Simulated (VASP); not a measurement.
# Si (P6/mmm) in VASP: notebook, part 2 of 2

VASP 6.6.1.

## Step 3: Relaxation of cell and atoms, PBE, target pressure 2.4 GPa, at which the enthalpy is minimised

This run uses another cell than the first one, of 14.76 Å³/atom, 1.008 times its volume.

INCAR

```
PREC = Accurate ; ENCUT = 500
EDIFF = 1E-7 ; ISMEAR = -1
SIGMA = 0.1 ; LREAL = False
LASPH = True ; NELM = 120
ALGO = Normal ; ISIF = 3
LWAVE = False ; LCHARG = False
GGA = PE ; IBRION = 2
NSW = 32 ; EDIFFG = -0.005
PSTRESS = 24.0 ; GGA_COMPAT = False
NELMIN = 4
```

KPOINTS

```
regular mesh
0
Gamma
  16 16 15
```

POSCAR

```
Si
1.0
    2.6295679288      0.0000000000      0.0000000000
   -1.3147839644      2.2772726273      0.0000000000
    0.0000000000      0.0000000000      2.4642728188
Si
1
Direct
    0.0000000000      0.0000000000      0.0000000000
```

Potentials or basis: VASP PAW PBE potentials, release 64 (Si).

Run with:

```sh
$ cat potpaw_PBE.64/Si/POTCAR > POTCAR
$ mpirun -np 1 vasp_std > vasp.out
```

OUTCAR:

```text
PREC = Accurate
   ENCUT = 500
   EDIFF = 1E-7
   ISMEAR = -1
   LREAL = False
   LASPH = True
   NELM = 120
   ISIF = 3
   GGA = PE
   IBRION = 2
   NSW = 32
   EDIFFG = -0.005
   PSTRESS = 24.0
   NELMIN = 4

 ion  position               nearest neighbor table
   1  0.000  0.000  0.000-

  LATTYP: Found a hexagonal cell.
 ALAT       =     2.6295679288
 C/A-ratio  =     0.9371398213

  Lattice vectors:

 A1 = (   2.6295679288,   0.0000000000,   0.0000000000)
 A2 = (  -1.3147839644,   2.2772726273,   0.0000000000)
 A3 = (   0.0000000000,   0.0000000000,   2.4642728188)

Analysis of symmetry for initial positions (statically):
=====================================================================
 Subroutine PRICEL returns:
 Original cell was already a primitive cell.

 Routine SETGRP: Setting up the symmetry group for a
 hexagonal supercell.

 Subroutine GETGRP returns: Found 24 space group operations
 (whereof 24 operations were pure point group operations)
 out of a pool of 24 trial point group operations.

The static configuration has the point symmetry D_6h.

Analysis of symmetry for dynamics (positions and initial velocities):
=====================================================================
 Subroutine PRICEL returns:
 Original cell was already a primitive cell.

 Routine SETGRP: Setting up the symmetry group for a
 hexagonal supercell.

 Subroutine GETGRP returns: Found 24 space group operations
 (whereof 24 operations were pure point group operations)
 out of a pool of 24 trial point group operations.

The dynamic configuration has the point symmetry D_6h.

 Subroutine INISYM returns: Found 24 space group operations
 (whereof 24 operations are pure point group operations),
 and found     1 'primitive' translations

----------------------------------------------------------------------------------------

                                     Primitive cell

  volume of cell :      14.7567

  direct lattice vectors                    reciprocal lattice vectors
     2.629567929  0.000000000  0.000000000     0.380290613  0.219560888  0.000000000
    -1.314783964  2.277272627  0.000000000     0.000000000  0.439121776  0.000000000
     0.000000000  0.000000000  2.464272819     0.000000000  0.000000000  0.405799225

  length of vectors
     2.629567929  2.629567929  2.464272819     0.439121776  0.439121776  0.405799225

  position of ions in fractional coordinates (direct lattice)
     0.000000000  0.000000000  0.000000000

  ion indices of the primitive-cell ions
   primitive index   ion index
                 1           1

----------------------------------------------------------------------------------------

 KPOINTS: regular mesh
[... 96 lines left out ...]
   IVDW    =     0    specifies the selected vdW correction
   LEPSILON=     F    determine dielectric tensor
   LRPA    =     F    only Hartree local field effects (RPA)
 conjugate gradient relaxation of ions
 non-spin polarized calculation
  energy-cutoff  :      500.00
  volume of cell :       14.76
 maximum number of plane-waves:       399
 NGX is ok and might be reduce to    20
   NGX =  9   NGY =  9   NGZ =  9

--------------------------------------- Ionic step        1  -------------------------------------------

 number of electron       4.0000000 magnetization

 Free energy of the ion-electron system (eV)
  ---------------------------------------------------
  ext. energy  EPLUGINS =         0.00000000
  ---------------------------------------------------
  free energy    TOTEN  =        -5.11878346 eV

  energy without entropy =       -5.10585321  energy(sigma->0) =       -5.11231834

------------------------ aborting loop because EDIFF is reached ----------------------------------------

  FORCE on cell =-STRESS in cart. coord.  units (eV):
  Direction    XX          YY          ZZ          XY          YZ          ZX
  --------------------------------------------------------------------------------------
  -------------------------------------------------------------------------------------
  Total        0.2167769      0.2167769      0.2145367      0.0000000     -0.0000000      0.0000000
  in kB       23.5361438     23.5361438     23.2929202      0.0000000     -0.0000000      0.0000000
  external PRESSURE =      -0.5449307 kB  Pullay stress =      24.0000000 kB

 VOLUME and BASIS-vectors are now :
 -----------------------------------------------------------------------------
  energy-cutoff  :      500.00
  volume of cell :       14.76
      direct lattice vectors                 reciprocal lattice vectors
     2.629567929  0.000000000  0.000000000     0.380290613  0.219560888  0.000000000
    -1.314783964  2.277272627  0.000000000     0.000000000  0.439121776  0.000000000
     0.000000000  0.000000000  2.464272819     0.000000000  0.000000000  0.405799225

 POSITION                                       TOTAL-FORCE (eV/Angst)
 -----------------------------------------------------------------------------------
      0.00000      0.00000      0.00000         0.000000      0.000000      0.000000
 -----------------------------------------------------------------------------------
    total drift:                                0.000000      0.000000      0.000000

  FREE ENERGIE OF THE ION-ELECTRON SYSTEM (eV)
  ---------------------------------------------------
  free  energy   TOTEN  =        -5.1187834646 eV

  energy  without entropy=       -5.1058532142  energy(sigma->0) =       -5.11231834

  enthalpy is  TOTEN    =        -4.8977343059 eV   P V=        0.2210491587

--------------------------------------- Ionic step        2  -------------------------------------------

 number of electron       4.0000000 magnetization

 Free energy of the ion-electron system (eV)
  ---------------------------------------------------
  ext. energy  EPLUGINS =         0.00000000
  ---------------------------------------------------
  free energy    TOTEN  =        -5.11862397 eV

  energy without entropy =       -5.10570550  energy(sigma->0) =       -5.11216473

 E-fermi :   9.6232     XC(G=0): -11.0482

 val. band max:        9.5462603978   @ k =   0.2500   0.0625   0.0667
 cond. band min:       9.6383275663   @ k =   0.3750   0.0625   0.4000
 fundamental gap:      0.0920671685
 Fermi energy:         9.6231840232

 k-point     1 :       0.0000    0.0000    0.0000
  band No.  band energies     occupation
      1      -4.4669      2.00000
      2      17.1629      0.00000
      3      17.7312      0.00000
      4      19.8587      0.00000
      5      19.8587      0.00000
      6      21.8390      0.00000
[... 199 lines left out ...]
 k-point    24 :       0.2500    0.1875    0.0000
  band No.  band energies     occupation
      1      -0.4839      2.00000
      2       7.8259      2.00000
      3       9.6442      0.89507
      4      21.0178      0.00000
      5      21.9292      0.00000
      6      25.0541      0.00000

 [... further k-points ...]

------------------------ aborting loop because EDIFF is reached ----------------------------------------

  FORCE on cell =-STRESS in cart. coord.  units (eV):
  Direction    XX          YY          ZZ          XY          YZ          ZX
  --------------------------------------------------------------------------------------
  -------------------------------------------------------------------------------------
  Total        0.2233112      0.2233112      0.2250570      0.0000000      0.0000000      0.0000000
  in kB       24.2632162     24.2632162     24.4529038      0.0000000      0.0000000      0.0000000
  external PRESSURE =       0.3264454 kB  Pullay stress =      24.0000000 kB

 VOLUME and BASIS-vectors are now :
 -----------------------------------------------------------------------------
  energy-cutoff  :      500.00
  volume of cell :       14.75
      direct lattice vectors                 reciprocal lattice vectors
     2.629025957  0.000000000  0.000000000     0.380369010  0.219606150  0.000000000
    -1.314512979  2.276803266 -0.000000000    -0.000000000  0.439212300  0.000000000
    -0.000000000 -0.000000000  2.463498596    -0.000000000  0.000000000  0.405926759

 POSITION                                       TOTAL-FORCE (eV/Angst)
 -----------------------------------------------------------------------------------
      0.00000      0.00000      0.00000        -0.000000     -0.000000      0.000000
 -----------------------------------------------------------------------------------
    total drift:                                0.000000      0.000000      0.000000

  FREE ENERGIE OF THE ION-ELECTRON SYSTEM (eV)
  ---------------------------------------------------
  free  energy   TOTEN  =        -5.1186239667 eV

  energy  without entropy=       -5.1057055003  energy(sigma->0) =       -5.11216473

  enthalpy is  TOTEN    =        -4.8977353385 eV   P V=        0.2208886282

 reached required accuracy - stopping structural energy minimisation
```

OSZICAR:

```text
N       E                     dE             d eps       ncg     rms          rms(c)
DAV:   1    -0.169891720123E+01   -0.16989E+01   -0.17018E+03  3084   0.484E+02
DAV:   2    -0.508946876795E+01   -0.33906E+01   -0.31860E+01  4014   0.414E+01
DAV:   3    -0.512611256947E+01   -0.36644E-01   -0.36257E-01  3642   0.444E+00
DAV:   4    -0.512619137492E+01   -0.78805E-04   -0.78802E-04  4044   0.208E-01
DAV:   5    -0.512619152281E+01   -0.14789E-06   -0.14841E-06  3756   0.723E-03    0.297E+00
DAV:   6    -0.512166726574E+01    0.45243E-02   -0.24660E-03  3366   0.314E-01    0.170E+00
DAV:   7    -0.511879517699E+01    0.28721E-02   -0.55193E-03  3354   0.486E-01    0.168E-01
DAV:   8    -0.511878758962E+01    0.75874E-05   -0.23088E-04  3996   0.115E-01    0.418E-02
DAV:   9    -0.511878366682E+01    0.39228E-05   -0.14150E-05  3612   0.286E-02    0.131E-02
DAV:  10    -0.511878347687E+01    0.18996E-06   -0.80551E-07  4056   0.750E-03    0.482E-04
DAV:  11    -0.511878346462E+01    0.12249E-07   -0.17397E-08  1896   0.122E-03
   1 F= -.48977343E+01 E0= -.48912692E+01  d E =-.489773E+01
       N       E                     dE             d eps       ncg     rms          rms(c)
DAV:   1    -0.511862472975E+01    0.15875E-03   -0.56974E-05  3300   0.426E-02    0.737E-03
DAV:   2    -0.511862414913E+01    0.58063E-06   -0.60296E-07  3492   0.675E-03    0.433E-03
DAV:   3    -0.511862396089E+01    0.18823E-06   -0.53407E-07  3438   0.413E-03    0.146E-03
DAV:   4    -0.511862396671E+01   -0.58196E-08   -0.22875E-09  1626   0.493E-04
   2 F= -.48977353E+01 E0= -.48912761E+01  d E =-.103254E-05
```

CONTCAR:

```text
Si
   1.00000000000000
     2.6290259571275745    0.0000000000000000    0.0000000000000000
    -1.3145129785637872    2.2768032660631832   -0.0000000000000000
    -0.0000000000000000   -0.0000000000000000    2.4634985958373297
  Si
     1
Direct
     0.0000000000000000    0.0000000000000000    0.0000000000000000

  0.00000000E+00  0.00000000E+00  0.00000000E+00
```

It took 13 s on 1 thread of Intel Xeon 6975P-C, shared host; peak memory 0.13 GiB.

Results:

| Item | Value |
| --- | --- |
| Free energy | -5.1186 eV |
| Relaxed volume | 14.75 Å³/atom |
| Relaxed cell | a = 2.629 Å, b = 2.629 Å, c = 2.463 Å, α = 90.00°, β = 90.00°, γ = 120.00° |
| Space group after relaxing (to 0.05 Å) | P6/mmm (No. 191) |
| Energy change on relaxing (the enthalpy is what falls) | +0.2 meV/atom |
| Ionic steps | 2 |
| Pressure after relaxing | 2.4 GPa |
| Band gap on the k mesh | zero (band 2 reaches 17.16 eV, above the bottom of band 3 at 5.64 eV) |

Step by step:
```
step  energy change (eV)  largest force (eV/Å)  pressure (GPa)  volume (Å³)
   1              0.0000                0.0000            2.35        14.76
   2              0.0002                0.0000            2.43        14.75
```

Final structure:
```cif
data_structure
_symmetry_space_group_name_H-M 'P 1'
_symmetry_Int_Tables_number 1
_cell_length_a 2.6290
_cell_length_b 2.6290
_cell_length_c 2.4635
_cell_angle_alpha 90.000
_cell_angle_beta 90.000
_cell_angle_gamma 120.000
_cell_volume 14.75
loop_
_atom_site_label
_atom_site_type_symbol
_atom_site_fract_x
_atom_site_fract_y
_atom_site_fract_z
_atom_site_occupancy
Si1 Si 0.00000 0.00000 0.00000 1
```

Caveat: the cell is relaxed towards a set pressure, so the enthalpy falls and the energy may rise.
